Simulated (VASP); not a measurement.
Consider the following.

```yaml
crystal:
  lattice:
    - [1.79147, -3.10292, 0.00000]
    - [1.79147, 3.10292, 0.00000]
    - [0.00000, 0.00000, 5.53475]
  atoms:
    - { symbol: Er, position: [0.33333, 0.66667, 0.26355] }
    - { symbol: Er, position: [0.66667, 0.33333, 0.75000] }
```

Calculation: PBE GGA, VASP's PBE PAW potentials (set 64) (plane waves; VASP 6.6.1). Settings: 480 eV cut-off, 12×12×6 Γ-centred mesh, first-order Methfessel-Paxton smearing of 0.10 eV, potentials Er_3.

The 4f electrons are frozen in the core of the lanthanide potential, so 4f levels, which can set the real gap, and their magnetism are missing.

Question: Predict the energy per atom (σ→0), largest force, band gap (on the k-mesh) with the smallest direct gap where there is one.

Answer: 
```
Quantity                                                     Value
------------------------  ----------------------------------------
band gap (on the k-mesh)  none (metal, semimetal or under 0.01 eV)
energy per atom (σ→0)                               -4.493 eV/atom
largest force                                           0.325 eV/Å
```

Total energies compare only between runs with the same potentials, cut-off and functional.

The compound is Er in the hcp structure. This cell was strained or had an atom moved on purpose.
